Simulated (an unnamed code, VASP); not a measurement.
# SnO in two plane-wave programs, part 2 of 2

Aim: how closely do two programs agree when they are given the same cell, functional and k mesh? The cell is generated by rule, not measured, and may not be a known phase. The cell is taken from a series of runs on this material, whose earlier steps may have relaxed, scaled, displaced or heated it; both programs get it as it stands.

VASP 6.6.1 and the unnamed code.

So far: Set-up; VASP: relaxation of cell and atoms, PBEsol.

The structure was built from a prototype and need not be the compound's stable phase.

## 3. The unnamed code: relaxation of cell and atoms, PBEsol

Level of this step: the unnamed code beside VASP: Kohn-Sham DFT, plane waves, PBEsol (unnamed code).

The unnamed code runs on its default PAW (the set named soft_2) files.

The same cell, functional and mesh now go to the unnamed code, which takes its cutoff from its data sets.

input.yaml reads:

```yaml
crystal:
  lattice:
    - [4.0871304594, 3.0745e-06, 0.0]
    - [-2.0435678923, 3.5395572692, 0.0]
    - [0.0, 0.0, 5.3898076816]
  atoms:
    - { symbol: Sn, position: [0.3333333333, 0.6666666667, -0.0163155363] }
    - { symbol: Sn, position: [0.6666666667, 0.3333333333, 0.4836844637] }
    - { symbol: O, position: [0.3333333333, 0.6666666667, 0.3913155363] }
    - { symbol: O, position: [0.6666666667, 0.3333333333, 0.8913155363] }
kpoints:
  mp_grid: { grid: [10, 10, 4] }
hamiltonian:
  xc: pbesol
scf:
  occupations: { method: fixed }
output:
  forces: true
  stress: true
  eigenvalues: true
relax:
  adjacent_minimum: "off"
  f_tol: 0.001
  max_steps: 60
  cell: { stress_tol: 0.01 }
```

On the command line:

```bash
$ dft run input.yaml --threads 4 --pin off --max-ram 7168MiB --backend cpu --events-out ev --progress --plain --runs-dir out
```

Numbers of over 12 decimals in the logs are rounded to 6 here.

The program printed:

```text
Engine: dft, aarch64-unknown-linux-gnu
Pseudopotentials: kind: paw
Pseudopotential: Sn, paw, valence charge 14, recommended cutoff 420 eV (normal), Sn.paw
Pseudopotential: O, paw, valence charge 6, recommended cutoff 420 eV (normal), O.paw
Functional definition: PBEsol
  exchange = pbesol_x
  correlation = pbesol_c
Crystal: 4 atoms, lattice volume = 77.972 Å³
Basis set: ecut = 420 eV, 1555 PW (Γ), exchange–correlation on 60×60×80 points (8 copies of the dense FFT grid, shifted against one another)
Bands: 24, of which v1, the nominal top of the filled ones, is band 20 counted from 1 (19 counted from 0)
Symmetry: 12 space group operations
Space group: P63mc (ITA 186), of the structure as read, at distance tolerance 4.3e-5 Å
k-points: 42 of 400 (time reversal used)
Non-local potential: Sn, projectors of the file, l = 0: 2, l = 1: 2, l = 2: 2, l = 3: 2
Non-local potential: O, projectors of the file, l = 0: 2, l = 1: 2, l = 2: 1
PAW form: soft (Blöchl's): semilocal exchange-correlation on the pseudo side does not see the compensation charge
PAW frozen core: Sn, regenerated for the run's functional, and the local potential with it (the file was generated under x = pbe(κ = 0.804, μ = 0.219515), c = pbe(β = 0.066725))
PAW frozen core: O, regenerated for the run's functional, and the local potential with it (the file was generated under x = pbe(κ = 0.804, μ = 0.219515), c = pbe(β = 0.066725))
PAW one-centre angular grid: Sn, 590 points (default); XC on 64 Gauss nodes
PAW one-centre angular grid: O, 110 points (default); XC on 64 Gauss nodes
Initial density: superposition of atomic densities (neutral atoms: chi_scale 0, normalization atom), corrected by the library's trained network
Initial wavefunctions: pseudopotential atomic-orbital guess
Functional: x = pbesol(κ = 0.804, μ = 0.123457), c = pbesol(β = 0.046)
SCF iter   1: F=—  HF=-13019.702943 eV  |F-HF|=—  |Δ(HF+E_count)|=         —  Δρ=2.15e-2  dr2=3.60e-1  ethr=1.77e-3  ⟨swp⟩=5.0  Hψ=3957  notcnv=0  defer=82
preconditioner: auto → Resta (q_TF=auto, 2.441 Å⁻¹)  ε∞=3.4  [insulator: Δε(μ)=1.165 eV  Ē_g=17.092 eV  n_scr=22 (ndim 8)  ℏωp=26.6 eV  f_vac=0.057  ε∞_Penn≈3.4]
SCF iter   2: F=—  HF=-13019.655953 eV  |F-HF|=—  |Δ(HF+E_count)|=   4.70e-2  Δρ=1.36e-2  dr2=1.16e-1  ethr=9.00e-4  ⟨swp⟩=2.0  Hψ=1808  notcnv=0  defer=80
SCF iter   3: F=—  HF=-13019.632113 eV  |F-HF|=—  |Δ(HF+E_count)|=   2.38e-2  Δρ=1.77e-3  dr2=1.28e-3  ethr=2.91e-4  ⟨swp⟩=2.0  Hψ=1331  notcnv=0  defer=82
SCF iter   4: F=—  HF=-13019.632156 eV  |F-HF|=—  |Δ(HF+E_count)|=   4.31e-5  Δρ=4.44e-4  dr2=2.04e-4  ethr=3.21e-6  ⟨swp⟩=2.2  Hψ=1890  notcnv=0  defer=82
SCF iter   5: F=—  HF=-13019.632136 eV  |F-HF|=—  |Δ(HF+E_count)|=   2.03e-5  Δρ=1.65e-4  dr2=2.04e-5  ethr=5.10e-7  ⟨swp⟩=2.0  Hψ=1848  notcnv=0  defer=75
SCF iter   6: F=—  HF=-13019.632145 eV  |F-HF|=—  |Δ(HF+E_count)|=   9.01e-6  Δρ=4.62e-5  dr2=2.09e-6  ethr=5.10e-8  ⟨swp⟩=2.0  Hψ=1820  notcnv=0  defer=1
SCF iter   7: F=—  HF=-13019.632145 eV  |F-HF|=—  |Δ(HF+E_count)|=   6.17e-8  Δρ=1.28e-5  dr2=1.71e-7  ethr=5.21e-9  ⟨swp⟩=2.1  Hψ=1262  notcnv=0  defer=1
SCF iter   8: F=-13019.632145 eV  HF=-13019.632145 eV  |F-HF|=1.10e-8  |Δ(HF+E_count)|=   2.06e-9  Δρ=3.67e-6  dr2=1.35e-8  ethr=2.50e-10  ⟨swp⟩=7.3  Hψ=4852  notcnv=0
SCF 1 converged in 8 iterations: F = -13019.632145 eV  dr2 = 1.35e-8
  greatest PAW one-centre occupation: 0.993 electrons in one spin orbital (limit 2), on the Sn atom at site 0 (counted from 0), in its partial waves of l = 2
relax step   1: F+E_penalty+E_count = -13019.63214470 eV  Δ(F+E_penalty+E_count) = +0.000e0 eV  max|allowed force component| = 3.972e-4 eV/Å  Δτ_max = 0.0000 Å  P = +0.002 GPa  Ω = 77.972 Å³  (8 SCF iters, dr2 threshold 1.00e-7 eV, accepted)
Initial density: handed on by an earlier stage of this run
Initial wavefunctions: pseudopotential atomic-orbital guess (no wavefunctions were taken with the density)
iter 1 solved again at ethr=1.78e-7 eV; its pass at ethr=3.10e-3 eV (dr2=7.11e-5 eV) is discarded
SCF iter   1: F=—  HF=-13019.632135 eV  |F-HF|=—  |Δ(HF+E_count)|=         —  Δρ=2.85e-6  dr2=3.69e-9  ethr=1.78e-7  ⟨swp⟩=3.0  Hψ=6372  notcnv=0  defer=83
eigensolver tolerance schedule: the retry pair's looser diagonalisation over-reported the residual by 19261.97 of it (diagonalisation noise at an unbounded share of the residual, at the tolerance the schedule requests for it); recorded, not acted on — ethr = c·dr2/N_el stays at c = 1.0e-1
preconditioner: auto → Resta (q_TF=auto, 2.441 Å⁻¹)  ε∞=3.4  [insulator: Δε(μ)=1.184 eV  Ē_g=17.129 eV  n_scr=22 (ndim 8)  ℏωp=26.6 eV  f_vac=0.058  ε∞_Penn≈3.4]
SCF iter   2: F=—  HF=-13019.632145 eV  |F-HF|=—  |Δ(HF+E_count)|=   9.90e-6  Δρ=3.74e-6  dr2=1.31e-8  ethr=9.23e-12  ⟨swp⟩=3.9  Hψ=2813  notcnv=0  defer=80
SCF iter   3: F=—  HF=-13019.632145 eV  |F-HF|=—  |Δ(HF+E_count)|=   2.25e-9  Δρ=1.03e-6  dr2=6.30e-10  ethr=9.23e-12  ⟨swp⟩=2.0  Hψ=1428  notcnv=0  defer=80
SCF iter   4: F=—  HF=-13019.632145 eV  |F-HF|=—  |Δ(HF+E_count)|=  1.00e-10  Δρ=5.36e-7  dr2=1.66e-10  ethr=1.58e-12  ⟨swp⟩=2.1  Hψ=1215  notcnv=0  defer=80
SCF iter   5: F=—  HF=-13019.632145 eV  |F-HF|=—  |Δ(HF+E_count)|=  9.28e-11  Δρ=1.04e-7  dr2=8.35e-12  ethr=1.00e-12  ⟨swp⟩=2.0  Hψ=1141  notcnv=0  defer=80
SCF iter   6: F=—  HF=-13019.632145 eV  |F-HF|=—  |Δ(HF+E_count)|=  5.46e-12  Δρ=5.13e-8  dr2=2.35e-12  ethr=1.00e-12  ⟨swp⟩=1.0  Hψ=1008  notcnv=0  defer=80
SCF iter   7: F=-13019.632145 eV  HF=-13019.632145 eV  |F-HF|=9.09e-12  |Δ(HF+E_count)|=  5.46e-12  Δρ=9.63e-9  dr2=9.11e-14  ethr=1.00e-12  ⟨swp⟩=8.0  Hψ=5432  notcnv=0
SCF 2 converged in 7 iterations: F = -13019.632145 eV  dr2 = 9.11e-14
  greatest PAW one-centre occupation: 0.993 electrons in one spin orbital (limit 2), on the Sn atom at site 1 (counted from 0), in its partial waves of l = 2
relax step   2: F+E_penalty+E_count = -13019.63214471 eV  Δ(F+E_penalty+E_count) = -8.658e-9 eV  max|allowed force component| = 4.029e-4 eV/Å  Δτ_max = 0.0000 Å  P = +0.002 GPa  Ω = 77.972 Å³  stress off target by 4.07e-3 GPa  SCF on the basis re-selected at this cell (its energy is not comparable with the rows above)  (7 SCF iters)
basis re-selected at this cell: Δ(F+E_penalty+E_count) = -8.658e-9 eV, ΔP = +0.000 GPa vs the last step (what re-selecting the basis moved, of the pressure what is left beyond the Pulay correction that the steps carried, after the strain that the cell walked since its last selection, with what the two solves' SCF thresholds leave and, on support functions, any second-order correction that the steps lacked; it is no m [...]
SCF converged after 7 iterations
Free energy (F): -13019.632145 eV
Harris-Foulkes:  -13019.632145 eV  (|F-HF|=9.09e-12)
Internal energy: -13019.632145 eV  (E = F + TS)
E sigma→0 (E₀):  -13019.632145 eV
Fermi energy:    8.356476 eV
--- Per-component energies (eV) ---
  E_band       = -231.654775
  E_kinetic    = 717.628066
  E_local      = -2671.003402  (includes V_loc(G=0)·N_el)
  E_nonlocal   = 34.403283
  E_hartree    = 1418.279099
  E_xc         = -905.341747
  E_vxc        = -381.427401  (∫ρ·V_xc dr)
  E_paw        = -8426.457602  (= ΣΔE_a)
  E_vpaw       = -767.818159  (= ΣTr[D̂ρ^β])
  E_aug_tail   = 0.004638  (compensation charges beyond the density's cutoff)
  E_ewald      = -3187.784735
  E_core_change = 0.640255  (= ΣΔE_core)
  E_smearing   = -0.000000  (= −TS)
  E_closure    = -0.000000  (closes the sum)
  Σ components = -13019.632145   (vs F -13019.632145, Δ=0.00e0)
--- Forces (eV/Å), atoms counted from 1 ---
  atom   1  Sn    -0.00000000    -0.00000000    -0.00040291
  atom   2  Sn     0.00000000     0.00000000    -0.00040291
  atom   3  O     -0.00000000    -0.00000000     0.00040293
  atom   4  O      0.00000000     0.00000000     0.00040293
  max |Σ_I F_I| component: 3.65e-8 eV/Å
--- Stress (GPa, compression-positive) ---
        0.004065       0.000000       0.000000
        0.000000       0.004065       0.000000
        0.000000       0.000000      -0.001134
  P = ⅓ Tr σ = 0.0023 GPa (0.023 kbar)
--- Band table (eV; the first three rows and the last of 42) ---
  k-point 0: bands = [... 16 lower, 4.9177, 4.9548, 4.9548, 5.3138, 11.6651, 12.0545, 12.0545, 12.9614]
  k-point 1: bands = [... 16 lower, 4.8395, 4.8395, 5.5388, 5.8087, 11.3794, 12.0474, 12.0474, 12.6824]
  k-point 2: bands = [... 16 lower, 4.5459, 4.5459, 6.2620, 6.2620, 11.7097, 11.7097, 12.2322, 12.2322]
  k-point 41: bands = [... 16 lower, 4.7260, 4.7260, 8.3565, 8.3565, 9.6921, 9.6921, 10.9869, 10.9869]
--- Relaxed structure (1 steps of the walk, 1 accepted, 1 SCFs on fresh bases) ---
  F+E_penalty+E_count = -13019.63214471 eV   max|allowed force component| = 4.029e-4 eV/Å   (the final SCF, on the basis selected at the relaxed cell)
  cell:  # Å, volume = 77.9724 Å³
    - [4.087130, 3.0745028267290246e-6, 0.0]
    - [-2.043568, 3.539557, 0.0]
    - [0.0, 0.0, 5.3898076816]
  atoms:
    - { symbol: Sn, position: [0.333333, 0.666667, -0.016316] }
    - { symbol: Sn, position: [0.666667, 0.333333, 0.483684] }
    - { symbol: O, position: [0.333333, 0.666667, 0.391316] }
    - { symbol: O, position: [0.666667, 0.333333, 0.891316] }
```

It took 4.4 s on 4 threads of Arm Neoverse V2, shared host.

Reading the cycles: dr2 is the Hartree energy of the density residual (eV), the measure of convergence; HF is the Harris–Foulkes estimate of the energy, which meets the free energy F at convergence.

## 4. Differences

Known differences besides the potentials themselves: fixed occupations in the unnamed code, narrow Gaussian smearing in VASP; the cutoff is 420 eV in the unnamed code and 600 eV in VASP; the unnamed code makes its cores anew for this functional, VASP keeps those of its PBE data sets; the unnamed code adds a Pulay correction to the stress that steers its cell, VASP none. Total energies have different zeros and are not compared.

Both answers:

```
                                         quantity  unnamed  VASP  difference
                                      volume (Å³)   77.97  77.94     +0.04 %
edge a after relaxation, in the typed setting (Å)   4.087  4.083     +0.09 %
edge c after relaxation, in the typed setting (Å)   5.390  5.397     -0.14 %
```

## 5. Summary of results

- difference in edge c after relaxation, in the typed setting (relaxation of cell and atoms, PBEsol): -0.14 %

**Reading.** The difference in edge c after relaxation, in the typed setting is -0.14 % (relaxation of cell and atoms, PBEsol), within the 1.2 % picked in this series as the mark of a large difference, as far as the stopping tolerances let one tell. How closely two codes agree says nothing of how well the functional describes the real material.

[Lines on the potential files, build, host, timing and source positions are cut from VASP's logs without a mark.]

[Logs are printed without paths, hosts, clocks, repeated set-up lines and the standing remarks that a program may print on its own settings, such as how far it seeks lower states.]

[Hosts, paths, dates, database ids (printed as entryN), source tags and the programs' standing remarks are cut or masked in the printed files.]

[VASP runs that did not converge can be left out without a line of their own.]
